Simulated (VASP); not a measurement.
These are LDA (Ceperley-Alder, Perdew-Zunger), VASP's LDA PAW potentials (set 64) (plane waves; VASP 6.6.1) values and carry that method's errors.

The input files of a VASP run:

INCAR:
```
ALGO=Normal
EDIFF=1E-7
ENCUT=400
ISIF=2
ISMEAR=-5
LASPH=.True.
LCHARG=.True.
LEFG=.True.
LMAXMIX=4
LORBIT=11
LREAL=.False.
LWAVE=.False.
NEDOS=601
NELM=100
PREC=Accurate
SYSTEM=BaSi
```

**POSCAR**
```
BaSi
1
    2.4611637121    -5.9268701009     0.0000000000
    2.4611637121     5.9268701009    -0.0000000000
    0.0000000000    -0.0000000000     4.0444461972
Ba Si
2 2
Direct
  0.1426627610   0.8573372390   0.2500000000
  0.8573372390   0.1426627610   0.7500000000
  0.4421817841   0.5578182159   0.2500000000
  0.5578182159   0.4421817841   0.7500000000
```

KPOINTS:
```
K-points
0
Gamma
  8 8 9
0 0 0
```

POTCAR, in this order: Ba_sv Si (LDA.64 set). Program: vasp_std.

Unless said otherwise, spin-orbit coupling is left out, though it shifts the bands of the heavy elements here.

Predict the energy per atom (σ→0), band gap (on the k-mesh).

```
Quantity                                                    Result
------------------------  ----------------------------------------
energy per atom (σ→0)                               -4.595 eV/atom
band gap (on the k-mesh)  none (metal, semimetal or under 0.01 eV)
```

File OSZICAR:
```
...
DAV:  14    -0.183817196310E+02    0.40763E-05   -0.24330E-07  3346   0.209E-03    0.117E-03
DAV:  15    -0.183817182229E+02    0.14080E-05   -0.77861E-08  2368   0.127E-03    0.184E-04
DAV:  16    -0.183817175607E+02    0.66225E-06   -0.21066E-08  2258   0.720E-04    0.182E-04
DAV:  17    -0.183817174087E+02    0.15199E-06   -0.72239E-09  2232   0.395E-04    0.150E-04
DAV:  18    -0.183817175469E+02   -0.13818E-06   -0.24573E-09  2172   0.276E-04    0.823E-05
DAV:  19    -0.183817176833E+02   -0.13643E-06   -0.98439E-10  2152   0.169E-04    0.295E-05
DAV:  20    -0.183817176790E+02    0.43251E-08   -0.20196E-10  2128   0.789E-05
   1 F= -.18381718E+02 E0= -.18381718E+02  d E =0.000000E+00
```

The structure comes from a computed database's BaSi entry (Cmcm); how it stands against other phases isn't given here. It was relaxed first, which changed the volume by -8 %.
